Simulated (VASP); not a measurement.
Given:

```
Sr
1.0
    0.00000     2.30311     2.30311
    2.30311     0.00000     2.30311
    2.30311     2.30311     0.00000
Sr
1
Direct
  0.00000   0.00000   0.00000
```

The numbers are results of PBE GGA, VASP's PBE PAW potentials (set 64) (plane waves; VASP 6.6.1), not measurements. Numerical set-up: 500 eV cut-off, 14×14×14 Γ-centred mesh, first-order Methfessel-Paxton smearing of 0.10 eV, potentials Sr_sv.

The starting cell is already compressed, with a computed pressure of 30.0 GPa. Energy and stress use the plane-wave basis of the starting cell.

**Question.** The ions, cell shape and volume at an external pressure of 45.0 GPa are relaxed. Predict the relaxed structure.

**Answer.** 
```
Sr
1.0
    0.00000     2.17923     2.17923
    2.17923     0.00000     2.17923
    2.17923     2.17923     0.00000
Sr
1
Direct
  0.00000   0.00000   0.00000
```
Space group Fm-3m (225), at a tolerance of 0.03 Å.

**Question.** How do energy and volume change from the first to the last step?

**Answer.** The energy (σ→0) changes by +858.8 meV/atom and the volume by -15.3 %, in 4 ionic steps.

The crystal is Sr in the fcc structure, which is its phase at ambient pressure but not the stable one at 45 GPa. This run relaxes it under an external pressure of 45 GPa. Symmetry was kept, so distortions that lower it aren't found.
